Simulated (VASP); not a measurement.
Level of theory: revPBE GGA, VASP's PBE PAW potentials (set 64) (plane waves; VASP).

VASP input:

**INCAR**
```
SYSTEM = GaS
EDIFFG = -0.01   ! ionic stop
GGA = RE
ENCUT = 300   ! plane-wave cut-off (eV)
LREAL = .False.
LWAVE = .False.
NELM = 100   ! most electronic steps
EDIFF = 1E-6   ! SCF stop (eV)
LASPH = .True.   ! aspherical one-centre terms
ISMEAR = 0   ! Gaussian
LMAXMIX = 4
IBRION = 2   ! conjugate gradients
PSTRESS = 50
NSW = 50   ! most ionic steps
ALGO = Normal   ! blocked Davidson
SIGMA = 0.01   ! width (eV)
PREC = Accurate
ISIF = 3   ! ions, shape and volume
LCHARG = .False.
```

File KPOINTS:
```
Automatic mesh
0
Gamma
10 10 2
0 0 0
```

**POSCAR**
```
GaS
1.0
  3.6388840000   0.0000000000   0.0000000000
 -1.8194420000   3.1513660000   0.0000000000
  0.0000000000   0.0000000000  16.2180460000
Ga S
4 4
Cartesian
 -0.0000018194   2.1009117171   5.2943811167
  1.8194438194   1.0504542829  10.9236648833
  1.8194438194   1.0504542829  13.4034041167
 -0.0000018194   2.1009117171   2.8146418833
 -0.0000018194   2.1009117171  14.4851477849
  1.8194438194   1.0504542829   1.7328982151
  1.8194438194   1.0504542829   6.3761247849
 -0.0000018194   2.1009117171   9.8419212151
```

POTCAR, in this order: Ga_d S (PBE.64 set). Program: vasp_std.

What VASP printed:

File OUTCAR:
```
 ion  position               nearest neighbor table
   1  0.333  0.667  0.326-   7 2.36   7 2.36   7 2.36   4 2.48
   2  0.667  0.333  0.674-   8 2.36   8 2.36   8 2.36   3 2.48
   3  0.667  0.333  0.826-   5 2.36   5 2.36   5 2.36   2 2.48
   4  0.333  0.667  0.174-   6 2.36   6 2.36   6 2.36   1 2.48
   5  0.333  0.667  0.893-   3 2.36   3 2.36   3 2.36
   6  0.667  0.333  0.107-   4 2.36   4 2.36   4 2.36
   7  0.667  0.333  0.393-   1 2.36   1 2.36   1 2.36
   8  0.333  0.667  0.607-   2 2.36   2 2.36   2 2.36
  LATTYP: Found a hexagonal cell.
 ALAT       =     3.6388840000
 C/A-ratio  =     4.4568735909
 Subroutine PRICEL returns:
 Original cell was already a primitive cell.
 Subroutine GETGRP returns: Found 24 space group operations
The static configuration has the point symmetry D_3d.
 The point group associated with its full space group is D_6h.
The dynamic configuration has the point symmetry D_3d.
 Subroutine INISYM returns: Found 24 space group operations
 Subroutine IBZKPT returns following result:
 Found     28 irreducible k-points:

 Following reciprocal coordinates:
            Coordinates               Weight
  0.000000  0.000000  0.000000      1.000000
  0.100000  0.000000  0.000000      6.000000
  0.200000  0.000000  0.000000      6.000000
  0.300000  0.000000  0.000000      6.000000
  0.400000  0.000000  0.000000      6.000000
  0.500000  0.000000  0.000000      3.000000
  0.100000  0.100000  0.000000      6.000000
  0.200000  0.100000  0.000000     12.000000
  0.300000  0.100000  0.000000     12.000000
  0.400000  0.100000  0.000000     12.000000
  0.200000  0.200000  0.000000      6.000000
  0.300000  0.200000  0.000000     12.000000
  0.400000  0.200000  0.000000      6.000000
  0.300000  0.300000  0.000000      6.000000
  0.000000  0.000000  0.500000      1.000000
  0.100000  0.000000  0.500000      6.000000
  0.200000  0.000000  0.500000      6.000000
  0.300000  0.000000  0.500000      6.000000
  0.400000  0.000000  0.500000      6.000000
  0.500000  0.000000  0.500000      3.000000
  0.100000  0.100000  0.500000      6.000000
  0.200000  0.100000  0.500000     12.000000
  0.300000  0.100000  0.500000     12.000000
  0.400000  0.100000  0.500000     12.000000
  0.200000  0.200000  0.500000      6.000000
  0.300000  0.200000  0.500000     12.000000
  0.400000  0.200000  0.500000      6.000000
  0.300000  0.300000  0.500000      6.000000
   k-points           NKPTS =     28   k-points in BZ     NKDIM =     28   number of bands    NBANDS=     45
   number of dos      NEDOS =    301   number of ions     NIONS =      8
   total plane-waves  NPLWV =  55296
   dimension x,y,z NGX =    24 NGY =   24 NGZ =   96
   dimension x,y,z NGXF=    48 NGYF=   48 NGZF=  192
   ions per type =               4   4
   PREC   = accura    normal or accurate (medium, high low for compatibility)
   ISTART =      0    job   : 0-new  1-cont  2-samecut
   ICHARG =      2    charge: 1-file 2-atom 10-const
   ISPIN  =      1    spin polarized calculation?
   LNONCOLLINEAR =      F non collinear calculations
   LSORBIT =      F    spin-orbit coupling
   INIWAV =      1    electr: 0-lowe 1-rand  2-diag
   ENCUT  =  300.0 eV  22.05 Ry    4.70 a.u.   5.14  5.14 22.90*2*pi/ulx,y,z
   NELM   =    100;   NELMIN=  2; NELMDL= -5     # of ELM steps
   EDIFF  = 0.1E-05   stopping-criterion for ELM
   LREAL  =      F    real-space projection
   NLSPLINE    = F    spline interpolate recip. space projectors
   LMAXMIX     =    4 max onsite mixed and CHGCAR
   VOSKOWN=      0    Vosko Wilk Nusair interpolation
   EDIFFG = -.1E-01   stopping-criterion for IOM
   NSW    =     50    number of steps for IOM
   NBLOCK =      1;   KBLOCK =     50    inner block; outer block
...
```

### OSZICAR
```
...
DAV:   3    -0.307757597241E+02    0.13431E-02   -0.53105E-03  3879   0.419E-01    0.131E-01
DAV:   4    -0.307753124873E+02    0.44724E-03   -0.64661E-04  3677   0.168E-01    0.455E-02
DAV:   5    -0.307752689399E+02    0.43547E-04   -0.18318E-04  3107   0.829E-02    0.238E-02
DAV:   6    -0.307752686978E+02    0.24207E-06   -0.18151E-05  3413   0.290E-02    0.197E-02
DAV:   7    -0.307752695018E+02   -0.80395E-06   -0.41345E-06  2311   0.214E-02
  12 F= -.25550772E+02 E0= -.25550772E+02  d E =-.280126E-02
       N       E                     dE             d eps       ncg     rms          rms(c)
DAV:   1    -0.307896989106E+02   -0.14430E-01   -0.11439E-01  3500   0.306E+00    0.404E-01
DAV:   2    -0.307876401027E+02    0.20588E-02   -0.15675E-02  3483   0.143E+00    0.182E-01
DAV:   3    -0.307870738820E+02    0.56622E-03   -0.22047E-03  3879   0.270E-01    0.852E-02
DAV:   4    -0.307868834070E+02    0.19047E-03   -0.27037E-04  3702   0.109E-01    0.293E-02
DAV:   5    -0.307868638993E+02    0.19508E-04   -0.77331E-05  3094   0.540E-02    0.158E-02
DAV:   6    -0.307868635955E+02    0.30377E-06   -0.74824E-06  3143   0.187E-02
  13 F= -.25551250E+02 E0= -.25551250E+02  d E =-.327925E-02
       N       E                     dE             d eps       ncg     rms          rms(c)
DAV:   1    -0.307858209441E+02    0.10430E-02   -0.10287E-03  3516   0.281E-01    0.350E-02
DAV:   2    -0.307858032647E+02    0.17679E-04   -0.14241E-04  3465   0.135E-01    0.208E-02
DAV:   3    -0.307857993141E+02    0.39506E-05   -0.19211E-05  3644   0.238E-02    0.912E-03
DAV:   4    -0.307857977906E+02    0.15234E-05   -0.23646E-06  2217   0.122E-02    0.247E-03
DAV:   5    -0.307857980162E+02   -0.22559E-06   -0.75730E-07  1440   0.602E-03
  14 F= -.25551250E+02 E0= -.25551250E+02  d E =-.327912E-02
       N       E                     dE             d eps       ncg     rms          rms(c)
DAV:   1    -0.307815407085E+02    0.42571E-02   -0.31342E-02  3308   0.164E+00    0.258E-01
DAV:   2    -0.307805788342E+02    0.96187E-03   -0.43766E-03  3462   0.842E-01    0.124E-01
DAV:   3    -0.307803196040E+02    0.25923E-03   -0.57858E-04  4038   0.175E-01    0.609E-02
DAV:   4    -0.307802293354E+02    0.90269E-04   -0.15354E-04  3436   0.807E-02    0.170E-02
DAV:   5    -0.307802317973E+02   -0.24619E-05   -0.42723E-05  3271   0.395E-02    0.119E-02
DAV:   6    -0.307802321170E+02   -0.31969E-06   -0.19718E-06  2068   0.949E-03
  15 F= -.25551888E+02 E0= -.25551888E+02  d E =-.638304E-03
       N       E                     dE             d eps       ncg     rms          rms(c)
DAV:   1    -0.307759961000E+02    0.42357E-02   -0.26743E-02  3308   0.152E+00    0.240E-01
DAV:   2    -0.307751776464E+02    0.81845E-03   -0.37212E-03  3462   0.778E-01    0.114E-01
DAV:   3    -0.307749554805E+02    0.22217E-03   -0.49215E-04  4022   0.162E-01    0.557E-02
DAV:   4    -0.307748798139E+02    0.75667E-04   -0.13234E-04  3423   0.746E-02    0.157E-02
DAV:   5    -0.307748820731E+02   -0.22591E-05   -0.35892E-05  3286   0.363E-02    0.111E-02
DAV:   6    -0.307748823769E+02   -0.30381E-06   -0.16947E-06  1947   0.896E-03
  16 F= -.25552265E+02 E0= -.25552265E+02  d E =-.101515E-02
       N       E                     dE             d eps       ncg     rms          rms(c)
DAV:   1    -0.307680344951E+02    0.68476E-02   -0.10695E-01  3308   0.304E+00    0.480E-01
DAV:   2    -0.307647602732E+02    0.32742E-02   -0.14933E-02  3470   0.157E+00    0.231E-01
DAV:   3    -0.307638815834E+02    0.87869E-03   -0.19476E-03  4030   0.321E-01    0.113E-01
DAV:   4    -0.307635559362E+02    0.32565E-03   -0.52675E-04  3484   0.151E-01    0.313E-02
DAV:   5    -0.307635613630E+02   -0.54268E-05   -0.15142E-04  3268   0.745E-02    0.232E-02
DAV:   6    -0.307635623305E+02   -0.96754E-06   -0.76593E-06  2815   0.177E-02
  17 F= -.25552401E+02 E0= -.25552401E+02  d E =-.115136E-02
       N       E                     dE             d eps       ncg     rms          rms(c)
DAV:   1    -0.307697173805E+02   -0.61560E-02   -0.21965E-02  3300   0.139E+00    0.213E-01
DAV:   2    -0.307690512660E+02    0.66611E-03   -0.31099E-03  3462   0.704E-01    0.106E-01
DAV:   3    -0.307688678213E+02    0.18344E-03   -0.40017E-04  4006   0.146E-01    0.520E-02
DAV:   4    -0.307687956513E+02    0.72170E-04   -0.10727E-04  3445   0.678E-02    0.141E-02
DAV:   5    -0.307687940971E+02    0.15542E-05   -0.30059E-05  3310   0.332E-02    0.988E-03
DAV:   6    -0.307687940881E+02    0.90513E-08   -0.13431E-06  1729   0.804E-03
  18 F= -.25552442E+02 E0= -.25552442E+02  d E =-.119271E-02
       N       E                     dE             d eps       ncg     rms          rms(c)
DAV:   1    -0.307673819070E+02    0.14122E-02   -0.18056E-03  3292   0.396E-01    0.612E-02
DAV:   2    -0.307673245415E+02    0.57366E-04   -0.25862E-04  3462   0.204E-01    0.308E-02
DAV:   3    -0.307673104198E+02    0.14122E-04   -0.33259E-05  4036   0.414E-02    0.153E-02
DAV:   4    -0.307673057959E+02    0.46239E-05   -0.80293E-06  2804   0.195E-02    0.421E-03
DAV:   5    -0.307673063675E+02   -0.57168E-06   -0.29819E-06  2058   0.110E-02
  19 F= -.25552448E+02 E0= -.25552448E+02  d E =-.119822E-02
       N       E                     dE             d eps       ncg     rms          rms(c)
DAV:   1    -0.307662342639E+02    0.10715E-02   -0.59550E-03  2663   0.425E-01    0.596E-02
DAV:   2    -0.307662335092E+02    0.75475E-06   -0.64146E-04  3309   0.215E-01    0.270E-02
DAV:   3    -0.307662200191E+02    0.13490E-04   -0.53351E-05  3500   0.454E-02    0.171E-02
DAV:   4    -0.307662153496E+02    0.46695E-05   -0.15187E-05  3124   0.204E-02    0.523E-03
DAV:   5    -0.307662156952E+02   -0.34552E-06   -0.36105E-06  2264   0.121E-02
  20 F= -.25552550E+02 E0= -.25552550E+02  d E =-.102326E-03
       N       E                     dE             d eps       ncg     rms          rms(c)
DAV:   1    -0.307630438282E+02    0.31715E-02   -0.53505E-02  2668   0.127E+00    0.180E-01
DAV:   2    -0.307630485131E+02   -0.46849E-05   -0.57791E-03  3285   0.647E-01    0.824E-02
DAV:   3    -0.307629301985E+02    0.11831E-03   -0.47638E-04  3539   0.136E-01    0.514E-02
DAV:   4    -0.307628844465E+02    0.45752E-04   -0.13172E-04  3537   0.599E-02    0.168E-02
DAV:   5    -0.307628854156E+02   -0.96910E-06   -0.29918E-05  2774   0.314E-02    0.972E-03
DAV:   6    -0.307628853607E+02    0.54935E-07   -0.18411E-06  1976   0.146E-02
  21 F= -.25552800E+02 E0= -.25552800E+02  d E =-.352164E-03
       N       E                     dE             d eps       ncg     rms          rms(c)
DAV:   1    -0.307566057735E+02    0.62796E-02   -0.21468E-01  2668   0.255E+00    0.360E-01
DAV:   2    -0.307566187300E+02   -0.12956E-04   -0.23166E-02  3269   0.130E+00    0.166E-01
DAV:   3    -0.307561518782E+02    0.46685E-03   -0.19514E-03  3532   0.275E-01    0.105E-01
DAV:   4    -0.307559564009E+02    0.19548E-03   -0.53393E-04  3568   0.124E-01    0.344E-02
DAV:   5    -0.307559605909E+02   -0.41900E-05   -0.13822E-04  2741   0.706E-02    0.201E-02
DAV:   6    -0.307559603883E+02    0.20254E-06   -0.94544E-06  3303   0.330E-02
  22 F= -.25553041E+02 E0= -.25553041E+02  d E =-.592836E-03
       N       E                     dE             d eps       ncg     rms          rms(c)
DAV:   1    -0.307559465046E+02    0.14086E-04   -0.29878E-02  2990   0.833E-01    0.438E-02
DAV:   2    -0.307560375450E+02   -0.91040E-04   -0.10507E-03  3454   0.191E-01    0.253E-02
DAV:   3    -0.307560345935E+02    0.29515E-05   -0.22594E-05  3513   0.265E-02    0.192E-02
DAV:   4    -0.307560312282E+02    0.33654E-05   -0.17297E-05  2365   0.240E-02    0.675E-03
DAV:   5    -0.307560316542E+02   -0.42605E-06   -0.54988E-06  2542   0.144E-02
  23 F= -.25553123E+02 E0= -.25553123E+02  d E =-.819590E-04
```

File OUTCAR:
```
------------------------ aborting loop because EDIFF is reached ----------------------------------------
  FORCE on cell =-STRESS in cart. coord.  units (eV):
  Direction    XX          YY          ZZ          XY          YZ          ZX
  --------------------------------------------------------------------------------------
  Total        5.1434048      5.1434050      5.1237786      0.0000000      0.0000000      0.0000000
  in kB       49.4281644     49.4281661     49.2395564      0.0000000      0.0000000      0.0000000
  external PRESSURE =      -0.6347043 kB  Pullay stress =      50.0000000 kB
  volume of cell :      166.72
      direct lattice vectors                 reciprocal lattice vectors
     3.563387242 -0.000000000 -0.000000000     0.280631863  0.162022879 -0.000000000
    -1.781693621  3.085983929  0.000000000     0.000000000  0.324045758 -0.000000000
    -0.000000000  0.000000000 15.161079419     0.000000000 -0.000000000  0.065958364
  FREE ENERGIE OF THE ION-ELECTRON SYSTEM (eV)
  ---------------------------------------------------
  free  energy   TOTEN  =       -30.7560316542 eV

  energy  without entropy=      -30.7560316542  energy(sigma->0) =      -30.75603165
  enthalpy is  TOTEN    =       -25.5531227092 eV   P V=        5.2029089450

 reached required accuracy - stopping structural energy minimisation
```
(Selected blocks of OUTCAR.)

CONTCAR:
```
GaS
   1.00000000000000
     3.5633872423499389   -0.0000000000000000   -0.0000000000000000
    -1.7816936211749694    3.0859839285463400    0.0000000000000000
    -0.0000000000000000    0.0000000000000000   15.1610794194655671
  Ga              S
     4     4
Direct
     0.3333330000000032    0.6666669999999968    0.3303962066350473
     0.6666669999999968    0.3333330000000032    0.6696037933649528
     0.6666669999999968    0.3333330000000032    0.8303962066350472
     0.3333330000000032    0.6666669999999968    0.1696037933649527
     0.3333330000000032    0.6666669999999968    0.9028129812568803
     0.6666669999999968    0.3333330000000032    0.0971870187431197
     0.6666669999999968    0.3333330000000032    0.4028129812568803
     0.3333330000000032    0.6666669999999968    0.5971870187431197
```

At this cut-off the stress carries a Pulay error, which pulls relaxed volumes low. Energy and stress use the plane-wave basis of the starting cell.

The structure comes from a computed database's GaS entry; how it stands against other phases isn't given here. This run relaxes it under an external pressure of 5 GPa. Symmetry was kept, so distortions that lower it aren't found. The run is one of a series of settings (EDIFFG = -0.01, IBRION = 2, ISIF = 3, NSW = 50, PSTRESS = 50 against the base run), some of them coarse on purpose.
